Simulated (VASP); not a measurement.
# ThP (Cmcm) in VASP: further runs

The runs below take ThP through relaxation of shape and atoms at fixed volume, single point, with PBEsol.

Program: VASP 6.6.1. These are calculated values, not measurements. Logs are shortened: lines on timing, memory, paths and dates and some standing lists are left out, and cuts for length are marked.

## 1. The cell of the first run

Symmetry: Cmcm, No. 63, orthorhombic system. Conventional cell: a = 4.340 Å, b = 11.468 Å, c = 4.276 Å, α = 90.00°, β = 90.00°, γ = 90.00°. Within 4.4 Å of Th (site symmetry m2m) lie 7 P at 3.19 to 3.33 Å and 10 Th at 3.88 to 4.34 Å. P (site symmetry m2m) has 2 P at 2.59 Å and 7 Th at 3.19 to 3.33 Å within 3.4 Å.

## 2. Relaxation of shape and atoms at fixed volume, PBEsol

File INCAR:

```
PREC     = Accurate       # precision mode
ENCUT    = 600            # plane-wave cutoff, eV
EDIFF    = 1E-7           # SCF threshold, eV
ISMEAR   = 0              # smearing method
SIGMA    = 0.05           # smearing width, eV
LREAL    = F              # projectors in reciprocal space
LASPH    = T              # aspherical terms in the spheres
NELM     = 100            # most SCF steps
ALGO     = Normal         # electronic algorithm
ISIF     = 4              # what is computed and relaxed
LWAVE    = F              # write WAVECAR
LCHARG   = F              # write CHGCAR
GGA      = PS             # functional
IBRION   = 2              # ionic algorithm
NSW      = 60             # ionic steps
EDIFFG   = -0.04          # ionic threshold
```

File KPOINTS:

```
Automatic mesh
0
Gamma
  6 6 4
```

File POSCAR:

```
ThP
1.0
    2.1699693299     -5.7342215521      0.0000000000
    2.1699693299      5.7342215521      0.0000000000
    0.0000000000      0.0000000000      4.2764031937
Th P
2 2
Direct
    0.8547500000      0.1452500000      0.2500000000
    0.1452500000      0.8547500000      0.7500000000
    0.5640000000      0.4360000000      0.2500000000
    0.4360000000      0.5640000000      0.7500000000
```

Potentials or basis: VASP PAW PBE potentials, release 64 (Th, P).

Command:

```console
$ cat potpaw_PBE.64/Th/POTCAR potpaw_PBE.64/P/POTCAR > POTCAR
$ mpirun -np 1 vasp_std > vasp.out
```

OUTCAR:

```text
PREC = Accurate
   ENCUT = 600
   EDIFF = 1E-7
   ISMEAR = 0
   LREAL = F
   LASPH = T
   NELM = 100
   ISIF = 4
   GGA = PS
   IBRION = 2
   NSW = 60
   EDIFFG = -0.04

 ion  position               nearest neighbor table
   1  0.855  0.145  0.250-   4 3.19   4 3.19   4 3.19   4 3.19   3 3.24   3 3.24   3 3.33
   2  0.145  0.855  0.750-   3 3.19   3 3.19   3 3.19   3 3.19   4 3.24   4 3.24   4 3.33
   3  0.564  0.436  0.250-   4 2.59   4 2.59   2 3.19   2 3.19   2 3.19   2 3.19   1 3.24   1 3.24
                             1 3.33
   4  0.436  0.564  0.750-   3 2.59   3 2.59   1 3.19   1 3.19   1 3.19   1 3.19   2 3.24   2 3.24
                             2 3.33

  LATTYP: Found a base centered orthorhombic cell.
 ALAT       =     4.3399386598
 B/A-ratio  =     2.6425357599
 C/A-ratio  =     0.9853602848

  Lattice vectors:

 A1 = (   2.1699693299,  -5.7342215521,   0.0000000000)
 A2 = (   2.1699693299,   5.7342215521,   0.0000000000)
 A3 = (   0.0000000000,   0.0000000000,   4.2764031937)

Analysis of symmetry for initial positions (statically):
=====================================================================
 Subroutine PRICEL returns:
 Original cell was already a primitive cell.

 Routine SETGRP: Setting up the symmetry group for a
 base centered orthorhombic supercell.

 Subroutine GETGRP returns: Found  8 space group operations
 (whereof  4 operations were pure point group operations)
 out of a pool of  8 trial point group operations.

The static configuration has the point symmetry C_2h.
 The point group associated with its full space group is D_2h.

Analysis of symmetry for dynamics (positions and initial velocities):
=====================================================================
 Subroutine PRICEL returns:
 Original cell was already a primitive cell.

 Routine SETGRP: Setting up the symmetry group for a
 base centered orthorhombic supercell.

 Subroutine GETGRP returns: Found  8 space group operations
 (whereof  4 operations were pure point group operations)
 out of a pool of  8 trial point group operations.

The dynamic configuration has the point symmetry C_2h.
 The point group associated with its full space group is D_2h.

 Subroutine INISYM returns: Found  8 space group operations
 (whereof  4 operations are pure point group operations),
 and found     1 'primitive' translations

----------------------------------------------------------------------------------------

                                     Primitive cell

  volume of cell :     106.4233

  direct lattice vectors                    reciprocal lattice vectors
     2.169969330 -5.734221552  0.000000000     0.230418003 -0.087195794  0.000000000
     2.169969330  5.734221552  0.000000000     0.230418003  0.087195794  0.000000000
     0.000000000  0.000000000  4.276403194     0.000000000  0.000000000  0.233841374

  length of vectors
     6.131073617  6.131073617  4.276403194     0.246364694  0.246364694  0.233841374

  position of ions in fractional coordinates (direct lattice)
     0.854750000  0.145250000  0.250000000
     0.145250000  0.854750000  0.750000000
     0.564000000  0.436000000  0.250000000
     0.436000000  0.564000000  0.750000000

  ion indices of the primitive-cell ions
   primitive index   ion index
                 1           1
                 2           2
                 3           3
                 4           4

----------------------------------------------------------------------------------------

 KPOINTS: Automatic mesh

Automatic generation of k-mesh.
 Grid dimensions read from file:
 generate k-points for:    6    6    4

 Generating k-lattice:

  Cartesian coordinates                     Fractional coordinates (reciprocal lattice)
     0.038403001 -0.014532632  0.000000000     0.166666667 -0.000000000  0.000000000
     0.038403001  0.014532632  0.000000000    -0.000000000  0.166666667  0.000000000
     0.000000000  0.000000000  0.058460344     0.000000000  0.000000000  0.250000000

  Length of vectors
     0.041060782  0.041060782  0.058460344

  Shift w.r.t. Gamma in fractional coordinates (k-lattice)
     0.000000000  0.000000000  0.000000000

 Subroutine IBZKPT returns following result:
 ===========================================

 Found     39 irreducible k-points:

 Following reciprocal coordinates:
            Coordinates               Weight
  0.000000  0.000000  0.000000      1.000000
  0.166667 -0.000000  0.000000      4.000000
  0.333333 -0.000000  0.000000      4.000000
  0.500000  0.000000  0.000000      2.000000
  0.166667  0.166667  0.000000      2.000000
  0.333333  0.166667  0.000000      4.000000
[... 16 lines left out ...]
  0.333333  0.333333  0.250000      4.000000
  0.500000  0.333333  0.250000      8.000000
 [... further k-points ...]
   k-points           NKPTS =     39   k-points in BZ     NKDIM =     39   number of bands    NBANDS=     21
   number of dos      NEDOS =    301   number of ions     NIONS =      4
   total plane-waves  NPLWV =  90000
   dimension x,y,z NGX =    50 NGY =   50 NGZ =   36
   dimension x,y,z NGXF=   100 NGYF=  100 NGZF=   72
   ions per type =               2   2
   NGX,Y,Z   is equivalent  to a cutoff of  13.56, 13.56, 14.00 a.u.
   NGXF,Y,Z  is equivalent  to a cutoff of  27.12, 27.12, 27.99 a.u.
 SYSTEM =  unknown system
   PREC   = accura    normal or accurate (medium, high low for compatibility)
   ISTART =      0    job   : 0-new  1-cont  2-samecut
   ICHARG =      2    charge: 1-file 2-atom 10-const
   ISPIN  =      1    spin polarized calculation?
   LNONCOLLINEAR =      F non collinear calculations
   LSORBIT =      F    spin-orbit coupling
   LASPH  =      T    aspherical Exc in radial PAW
   ENCUT  =  600.0 eV  44.10 Ry    6.64 a.u.  12.25 12.25  8.54*2*pi/ulx,y,z
   NELM   =    100;   NELMIN=  2; NELMDL= -5     # of ELM steps
   EDIFF  = 0.1E-06   stopping-criterion for ELM
   LREAL  =      F    real-space projection
   EDIFFG = -.4E-01   stopping-criterion for IOM
   NSW    =     60    number of steps for IOM
   IBRION =      2    ionic relax: 0-MD 1-quasi-New 2-CG
   NFREE  =      1    steps in history (QN), initial steepest desc. (CG)
   ISIF   =      4    stress and relaxation
   ISYM   =      2    0-nonsym 1-usesym 2-fastsym
   POTIM  = 0.5000    time-step for ionic-motion
   TEBEG  =    0.0;   TEEND  =   0.0 temperature during run
   PSTRESS=    0.0 pullay stress
   NELECT =      34.0000    total number of electrons
   NUPDOWN=      -1.0000    fix difference up-down
   EMIN   =  10.00;   EMAX   =-10.00  energy-range for DOS
   EFERMI =   0.00;   METHOD = LEGACY
   ISMEAR =     0;   SIGMA  =   0.05  broadening in eV -4-tet -1-fermi 0-gaus
   EFERMI_NEDOS =   21; number of points for ismear=-14 and -15
   IALGO  =     38    algorithm
   IMIX   =      4    mixing-type and parameters
     AMIX     =   0.40;   BMIX     =  1.00
     AMIX_MAG =   1.60;   BMIX_MAG =  1.00
  volume/ion in A,a.u.               =      26.61       179.54
  Fermi-wavevector in a.u.,A,eV,Ry     =   1.119152  2.114890 17.041300  1.252500
  Thomas-Fermi vector in A             =   2.255788
   LORBIT       =      0    0 simple, 1 ext, 2 COOP (PROOUT), +10 PAW based schemes
   GGA     = PS    functional components
   LHFCALC =     F    Hartree Fock is set to
   AEXX    =    0.0000 exact exchange contribution
   IVDW    =     0    specifies the selected vdW correction
   LEPSILON=     F    determine dielectric tensor
   LRPA    =     F    only Hartree local field effects (RPA)
 conjugate gradient relaxation of ions
 non-spin polarized calculation
 Gauss-broadening in eV      SIGMA  =   0.05
  energy-cutoff  :      600.00
  volume of cell :      106.42
 maximum number of plane-waves:      3571
 NGX is ok and might be reduce to    50
   NGX = 25   NGY = 25   NGZ = 17

--------------------------------------- Ionic step        1  -------------------------------------------

 number of electron      33.9999998 magnetization

 Free energy of the ion-electron system (eV)
  ---------------------------------------------------
  ext. energy  EPLUGINS =         0.00000000
  ---------------------------------------------------
  free energy    TOTEN  =       -30.79723703 eV

  energy without entropy =      -30.79062500  energy(sigma->0) =      -30.79393101

------------------------ aborting loop because EDIFF is reached ----------------------------------------

  FORCE on cell =-STRESS in cart. coord.  units (eV):
  Direction    XX          YY          ZZ          XY          YZ          ZX
  --------------------------------------------------------------------------------------
  -------------------------------------------------------------------------------------
  Total      -12.4342081    -10.7634182     -4.3286248      0.0000000      0.0000000      0.0000000
  in kB     -187.1940365   -162.0406935    -65.1664132      0.0000000      0.0000000      0.0000000
  external PRESSURE =    -138.1337144 kB  Pullay stress =       0.0000000 kB
[... 95 lines left out ...]
  FREE ENERGIE OF THE ION-ELECTRON SYSTEM (eV)
  ---------------------------------------------------
  free  energy   TOTEN  =       -31.6668510889 eV

  energy  without entropy=      -31.6625716596  energy(sigma->0) =      -31.66471137

[... ionic steps 4 to 18 ...]

--------------------------------------- Ionic step       19  -------------------------------------------

 number of electron      33.9999998 magnetization

------------------------ aborting loop because EDIFF is reached ----------------------------------------
[... 71 lines left out ...]
--------------------------------------- Ionic step       21  -------------------------------------------

 number of electron      33.9999998 magnetization

 Free energy of the ion-electron system (eV)
  ---------------------------------------------------
  ext. energy  EPLUGINS =         0.00000000
  ---------------------------------------------------
  free energy    TOTEN  =       -32.61953633 eV

  energy without entropy =      -32.61638108  energy(sigma->0) =      -32.61795870

 E-fermi :   6.8701     XC(G=0): -10.4461

 val. band max:        6.7997753842   @ k =   0.0000   0.0000   0.0000
 cond. band min:       6.8711270801   @ k =   0.3333   0.3333   0.0000
 fundamental gap:      0.0713516959
 Fermi energy:         6.8700688965

 k-point     1 :       0.0000    0.0000    0.0000
  band No.  band energies     occupation
      1     -33.0165      2.00000
      2     -32.9664      2.00000
      3     -11.3527      2.00000
      4     -10.9747      2.00000
      5     -10.7666      2.00000
      6     -10.6878      2.00000
[... 565 lines left out ...]
     20       7.9749      0.00000
     21       8.3479      0.00000

 [... further k-points ...]

------------------------ aborting loop because EDIFF is reached ----------------------------------------

  FORCE on cell =-STRESS in cart. coord.  units (eV):
  Direction    XX          YY          ZZ          XY          YZ          ZX
  --------------------------------------------------------------------------------------
  -------------------------------------------------------------------------------------
  Total       -4.4090953     -4.2326615     -4.2194778      0.0000000      0.0000000      0.0000000
  in kB      -66.3778779    -63.7217092    -63.5232320      0.0000000      0.0000000      0.0000000
  external PRESSURE =     -64.5409397 kB  Pullay stress =       0.0000000 kB
[... 19 lines left out ...]
  FREE ENERGIE OF THE ION-ELECTRON SYSTEM (eV)
  ---------------------------------------------------
  free  energy   TOTEN  =       -32.6195363339 eV

  energy  without entropy=      -32.6163810750  energy(sigma->0) =      -32.61795870

 reached required accuracy - stopping structural energy minimisation
```

Wall time 30 min (1 thread of Intel Xeon Platinum 8488C (Sapphire Rapids), shared host); peak memory 0.37 GiB.

What came out:

| Property | Result |
| --- | --- |
| Free energy | -32.6195 eV |
| Energy gained by relaxing | 455.6 meV/atom |
| Ionic steps | 21 |
| Pressure after relaxing | -6.5 GPa |
| Largest force after relaxing | 0.024 eV/Å |
| Band gap on the k mesh | zero (bands 17 and 18 overlap by 1.86 eV) |

Forces in eV/Å, atoms in the order of the input:
```
Th   0.000 -0.010  0.000
Th   0.000  0.010  0.000
P    0.000 -0.024  0.000
P    0.000  0.024  0.000
```

The path:
```csv
step,energy change (eV),largest force (eV/Å),pressure (GPa),volume (Å³)
1,0.0000,1.0680,-13.81,106.42
2,-0.5219,1.2856,-13.88,106.42
3,-0.8696,1.3400,-12.30,106.42
4,-0.8986,1.1790,-11.86,106.42
5,-1.1044,0.7644,-12.05,106.42
6,-1.2032,0.1276,-11.68,106.42
7,-1.3691,0.2040,-12.30,106.42
8,-1.3127,1.2055,-9.93,106.42
9,-1.4665,0.5791,-12.21,106.42
10,-1.6228,0.6398,-11.13,106.42
11,-1.6694,0.7639,-9.60,106.42
12,-1.7654,0.4591,-9.16,106.42
13,-1.7920,0.1838,-8.70,106.42
14,-1.7936,0.0933,-8.50,106.42
15,-1.8170,0.1082,-6.45,106.42
16,-1.8183,0.1047,-6.89,106.42
17,-1.8183,0.1050,-6.85,106.42
18,-1.8211,0.0824,-6.51,106.42
19,-1.8211,0.0810,-6.48,106.42
20,-1.8222,0.0190,-6.45,106.42
21,-1.8223,0.0240,-6.45,106.42
```

Final structure:
```
Th P
1.0
     2.01355   -6.23711    0.00000
     2.01355    6.23711    0.00000
     0.00000    0.00000    4.23702
Th P
2 2
Direct
  0.86160 0.13840 0.25000
  0.13840 0.86160 0.75000
  0.62454 0.37546 0.25000
  0.37546 0.62454 0.75000
```

Levels at points of the mesh, in eV from the Fermi level:
```
           k point  band 14  band 15  band 16  band 17  band 18  band 19  band 20  band 21
(0.00, 0.00, 0.00)    -1.66    -1.49    -1.39    -1.29    -0.81    -0.07     0.51     1.44
(0.50, 0.00, 0.00)    -3.62    -3.19    -1.66     0.45     0.78     1.21     1.23     1.45
(0.50, 0.50, 0.00)    -1.81    -1.46    -1.39    -1.36    -0.38     0.63     1.11     1.18
(0.00, 0.00, 0.50)    -3.02    -2.73    -2.73     0.76     0.76     1.26     1.26     1.58
(0.50, 0.00, 0.50)    -2.02    -1.67    -1.67    -0.49    -0.49     0.89     0.89     1.87
(0.50, 0.50, 0.50)    -2.98    -2.91    -2.91     0.92     0.92     1.25     1.25     1.31
```

Caveat: the k points lie up to 0.37 Å⁻¹ apart in the final cell, too coarse for converged energies and pressures of a metal; the PAW data sets were made with another functional, which shifts forces and pressure a little; spin-orbit coupling is left out, which moves the levels of the heavy elements.

## 3. Single point, PBEsol (23.50 Å³/atom)

This run uses another cell than the first one, of 23.50 Å³/atom.

File INCAR:

```
ALGO     = Normal         # electronic algorithm
EDIFF    = 1E-7           # SCF threshold, eV
ENCUT    = 520            # plane-wave cutoff, eV
GGA      = PS             # functional
ISIF     = 2              # what is computed and relaxed
ISMEAR   = 0              # smearing method
LASPH    = True           # aspherical terms in the spheres
LCHARG   = False          # write CHGCAR
LREAL    = False          # projectors in reciprocal space
LWAVE    = False          # write WAVECAR
NBANDS   = 25             # bands
NELM     = 100            # most SCF steps
PREC     = Accurate       # precision mode
SIGMA    = 0.05           # smearing width, eV
```

File KPOINTS:

```
k-points
0
Gamma
  8 8 8
```

File POSCAR:

```
ThP
1.0
    1.9049017272     -5.5770255219      0.0000000000
    1.9049017272      5.5770255219      0.0000000000
    0.0000000000      0.0000000000      4.4240386227
Th P
2 2
Direct
    0.8723880403      0.1276119597      0.2500000000
    0.1276119597      0.8723880403      0.7500000000
    0.6111561842      0.3888438158      0.2500000000
    0.3888438158      0.6111561842      0.7500000000
```

Potentials or basis: VASP PAW PBE potentials, release 64 (Th, P).

Command:

```console
$ cat potpaw_PBE.64/Th/POTCAR potpaw_PBE.64/P/POTCAR > POTCAR
$ mpirun -np 1 vasp_std > vasp.out
```

It used 250 s of CPU time on 1 thread of Intel(R) Xeon(R) Platinum 8488C (Sapphire Rapids) (shared host).

Results (log left out):

- Free energy: -33.0048 eV
- Pressure: -1.6 GPa
- Largest force: 0.013 eV/Å
- Band gap on the k mesh: zero (bands 17 and 18 overlap by 1.80 eV)

Forces on the atoms (eV/Å):
```
Th   0.000  0.010  0.000
Th   0.000 -0.010  0.000
P    0.000  0.013  0.000
P    0.000 -0.013  0.000
```

Levels at points of the mesh, in eV from the Fermi level:
```tsv
k point	band 13	band 14	band 15	band 16	band 17	band 18	band 19	band 20	band 21	band 22
(0.00, 0.00, 0.00)	-2.14	-1.78	-1.38	-1.28	-1.10	-0.64	-0.57	1.46	1.51	1.79
(0.50, 0.00, 0.00)	-4.51	-4.15	-3.28	-1.08	0.59	0.76	0.79	1.01	1.69	1.88
(0.50, 0.50, 0.00)	-2.59	-1.94	-1.34	-1.32	-1.21	0.08	0.61	0.86	1.20	1.27
(0.00, 0.00, 0.50)	-2.78	-2.78	-2.40	-2.40	0.73	0.73	1.10	1.10	1.84	1.84
(0.50, 0.00, 0.50)	-2.44	-2.44	-1.55	-1.55	0.02	0.02	1.33	1.33	1.98	1.98
(0.50, 0.50, 0.50)	-2.78	-2.78	-2.50	-2.50	0.77	0.77	1.29	1.29	1.41	1.41
```

Caveat: the PAW data sets were made with another functional, which shifts forces and pressure a little; spin-orbit coupling is left out, which moves the levels of the heavy elements.

The gap in the log of VASP goes by the Fermi energy; the results here count the filled bands.